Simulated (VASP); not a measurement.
Consider the following.

```
MoSi2
1.0
   -1.60320     1.60320     3.92390
    1.60320    -1.60320     3.92390
    1.60320     1.60320    -3.92390
Mo Si
1 2
Cartesian
 -0.01945   0.01681   0.01717
  0.02620  -0.01543   2.63568
 -0.00675  -0.00138   5.19495
```

Level of theory: PBE GGA, VASP's PBE PAW potentials (set 64) (plane waves; VASP). Numerical set-up: 300 eV cut-off, 5×5×7 Γ-centred mesh, Fermi-Dirac smearing of 0.14 eV, potentials Mo_sv Si.

At this cut-off the stress carries a Pulay error, which pulls relaxed volumes low.

Give the force on each atom (eV/Å).

```csv
atom,Fx,Fy,Fz
Mo1,0.283,-0.251,-0.304
Si2,-0.308,0.190,-0.155
Si3,0.025,0.061,0.459
```

Give the stress tensor in GPa (positive for a compressed cell).

```
 2.19  -0.45   0.18
-0.45   2.21  -0.05
 0.18  -0.05   3.11
```
The pressure is its mean diagonal, 2.50 GPa.

The structure was generated: Si2Mo was put into an ordered model structure, which need not be its known phase. The cell was not relaxed at this level, atoms are displaced from their ideal sites. The k-mesh is coarse (spacing up to 0.42 per Å, 2π included), so the numbers may not be converged in it.
